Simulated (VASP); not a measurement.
Input:

```yaml
crystal:
  lattice:
    - [0.00000, 3.21828, 3.21828]
    - [3.21828, 0.00000, 3.21828]
    - [3.21828, 3.21828, 0.00000]
  atoms:
    - { symbol: Mg, position: [0.25000, 0.25000, 0.25000] }
    - { symbol: Mg, position: [0.75000, 0.75000, 0.75000] }
    - { symbol: Si, position: [0.00000, 0.00000, 0.00000] }
```

These are SCAN meta-GGA, VASP's PBE PAW potentials (set 64) (plane waves; VASP) values and carry that method's errors. Run with 520 eV cut-off, 6×6×6 Γ-centred mesh, Gaussian smearing of 0.050 eV, potentials Mg Si.

Give the stress tensor in GPa (positive for a compressed cell).

```
-3.09   0.00   0.00
 0.00  -3.09   0.00
 0.00   0.00  -3.09
```
The pressure is its mean diagonal, -3.09 GPa.

The compound is Mg2Si in the antifluorite structure. This cell is one point of a volume scan, at 1.06 of the reference volume.
